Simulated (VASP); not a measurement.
A convergence study with VASP on Bi (space group R-3m): one setting is varied, all else stays as given below, so the limit is that of these other settings.

```
Bi
1.0
    4.14499    -2.26363     0.00000
    4.14499     2.26363     0.00000
    2.90880     0.00000     3.72073
Bi
2
Direct
  0.23400   0.23400   0.23400
  0.76600   0.76600   0.76600
```

Level of theory: PBEsol GGA without spin–orbit coupling, VASP's PBE PAW potentials (set 64) (plane waves; VASP). The tightest run used: 450 eV cut-off, 9×9×9 Γ-centred mesh, Gaussian smearing of 0.10 eV, potentials Bi_d.

**Question.** The settings run are ENCUT = 150; ENCUT = 210; ENCUT = 255; ENCUT = 360; ENCUT = 450. From which on does the highest Γ mode stay within 2 cm⁻¹ of the tightest run?

**Answer.** From ENCUT = 210 on: it is off by 1.2 there and by no more than 2 in any finer run, while ENCUT = 150 fails outright: no optical mode comes out real there, so the 0.0 in the table is an acoustic mode and the 106.4 isn't a shift of the same mode.
```tsv
setting	highest Γ mode (cm⁻¹)	plane waves	difference judged (cm⁻¹)
ENCUT = 150	0.0	302	106.4
ENCUT = 210	105.2	496	1.2
ENCUT = 255	106.4	658	0.0
ENCUT = 360	106.2	1096	0.2
ENCUT = 450	106.4	1526	0.0
```

Left out are rungs that failed or repeat a setting and relaxations that didn't move; long series are thinned to 24 rows.

The structure is a typed Bi crystal (space group no. 166). The cell was not relaxed at this level, forces remain on its atoms.
